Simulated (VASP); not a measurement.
A run of VASP 6.6.1:

Contents of INCAR:

```
ALGO = Normal
DIPOL = 0.5 0.5 0.253
EDIFF = 1E-6
ENCUT = 520
GGA = PE
IDIPOL = 3
ISIF = 2
ISMEAR = 0
IVDW = 12
LASPH = T
LCHARG = F
LDIPOL = T
LREAL = F
LWAVE = F
NBANDS = 18
NELM = 80
PREC = Accurate
SIGMA = 0.05
```

KPOINTS

```
k-points
0
Gamma
  9 9 1
```

POSCAR

```
TePtSe
1.0
    3.8468048612      0.0000000000      0.0000000000
   -1.9234024306      3.3314307332      0.0000000000
    0.0000000000      0.0000000000     21.2824599804
Pt Se Te
1 1 1
Direct
    0.0000000000      0.0000000000      0.2550918819
    0.3333333333      0.6666666667      0.3163384302
    0.6666666667      0.3333333333      0.1879481979
```

Potentials or basis: VASP PAW PBE potentials, release 64 (Pt, Se, Te).

Launch:

```console
$ cat potpaw_PBE.64/Pt/POTCAR potpaw_PBE.64/Se/POTCAR potpaw_PBE.64/Te/POTCAR > POTCAR
$ mpirun -np 1 vasp_std > vasp.out
```

Hardware: 1 thread of AMD EPYC 9R14 (Zen 4), on a shared host.

Q: How long does it take, and how much memory?

A: Wall time 62 s on 1 thread of AMD EPYC 9R14 (Zen 4) (shared host), peak memory 0.39 GiB. Counts: scf iterations 21, k points 12.
